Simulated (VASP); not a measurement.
Level of theory: PBE GGA, VASP's PBE PAW potentials (set 64) (plane waves; VASP).

VASP ran on this input.

### POSCAR
```
YN
1
    0.0000000000     2.4524426897     2.4524426897
    2.4524426897     0.0000000000     2.4524426897
    2.4524426897     2.4524426897     0.0000000000
Y N
1 1
Direct
  0.0000000000   0.0000000000   0.0000000000
  0.5000000000   0.5000000000   0.5000000000
```

### INCAR
```
SYSTEM  =  YN
PREC  =  Accurate; ENCUT  =  520; LREAL  =  .FALSE.
LASPH  =  .TRUE.
EDIFF  =  1E-7; NELM  =  100; ALGO  =  Normal
LMAXMIX  =  4
ISMEAR  =  0; SIGMA  =  0.05
GGA  =  PE
ISIF  =  2
LWAVE  =  .FALSE.; LCHARG  =  .FALSE.
```

**KPOINTS**
```
Automatic mesh
0
Gamma
9 9 9
0 0 0
```

POTCAR, in this order: Y_sv N (PBE.64 set). Program: vasp_std.

Output of the run:

File OSZICAR:
```
       N       E                     dE             d eps       ncg     rms          rms(c)
DAV:   1     0.544528659022E+02    0.54453E+02   -0.86745E+03   848   0.133E+03
DAV:   2    -0.187680295305E+02   -0.73221E+02   -0.67693E+02  1128   0.253E+02
DAV:   3    -0.218462430690E+02   -0.30782E+01   -0.30577E+01  1104   0.458E+01
DAV:   4    -0.219297150204E+02   -0.83472E-01   -0.83453E-01  1072   0.677E+00
DAV:   5    -0.219306138874E+02   -0.89887E-03   -0.89879E-03  1064   0.693E-01    0.307E+01
DAV:   6    -0.184190181899E+02    0.35116E+01   -0.18237E+01   988   0.307E+01    0.319E+01
DAV:   7    -0.182499962746E+02    0.16902E+00   -0.13658E+00  1036   0.885E+00    0.237E+01
DAV:   8    -0.182400420153E+02    0.99543E-02   -0.28275E-01  1044   0.504E+00    0.861E+00
DAV:   9    -0.182278531356E+02    0.12189E-01   -0.47079E-02  1048   0.185E+00    0.709E-01
DAV:  10    -0.182279937627E+02   -0.14063E-03   -0.65752E-04  1024   0.265E-01    0.608E-01
DAV:  11    -0.182282024350E+02   -0.20867E-03   -0.80386E-04   968   0.315E-01    0.880E-02
DAV:  12    -0.182281959883E+02    0.64467E-05   -0.87227E-05  1004   0.836E-02    0.120E-01
DAV:  13    -0.182281950461E+02    0.94221E-06   -0.43710E-06  1092   0.200E-02    0.315E-02
DAV:  14    -0.182281947201E+02    0.32596E-06   -0.56590E-07  1056   0.723E-03    0.126E-02
DAV:  15    -0.182281944135E+02    0.30662E-06   -0.27480E-07   940   0.534E-03    0.791E-04
DAV:  16    -0.182281943815E+02    0.31990E-07   -0.52964E-09   452   0.763E-04
   1 F= -.18228194E+02 E0= -.18228194E+02  d E =-.312619E-06
```

OUTCAR:
```
------------------------ aborting loop because EDIFF is reached ----------------------------------------
  FORCE on cell =-STRESS in cart. coord.  units (eV):
  Direction    XX          YY          ZZ          XY          YZ          ZX
  --------------------------------------------------------------------------------------
  Total       -0.0063726     -0.0063726     -0.0063726     -0.0000000      0.0000000      0.0000000
  in kB       -0.3461017     -0.3461017     -0.3461017     -0.0000000      0.0000000      0.0000000
  external PRESSURE =      -0.3461017 kB  Pullay stress =       0.0000000 kB
  volume of cell :       29.50
      direct lattice vectors                 reciprocal lattice vectors
     0.000000000  2.452442690  2.452442690    -0.203878363  0.203878363  0.203878363
     2.452442690  0.000000000  2.452442690     0.203878363 -0.203878363  0.203878363
     2.452442690  2.452442690  0.000000000     0.203878363  0.203878363 -0.203878363
 POSITION                                       TOTAL-FORCE (eV/Angst)
 -----------------------------------------------------------------------------------
      0.00000      0.00000      0.00000        -0.000000     -0.000000     -0.000000
      2.45244      2.45244      2.45244         0.000000      0.000000      0.000000
 -----------------------------------------------------------------------------------
    total drift:                                0.000000      0.000000      0.000000
  FREE ENERGIE OF THE ION-ELECTRON SYSTEM (eV)
  ---------------------------------------------------
  free  energy   TOTEN  =       -18.2281943815 eV

  energy  without entropy=      -18.2281940689  energy(sigma->0) =      -18.22819423
```
(Selected blocks of OUTCAR.)

The compound is YN in the rock salt structure. It was relaxed first.
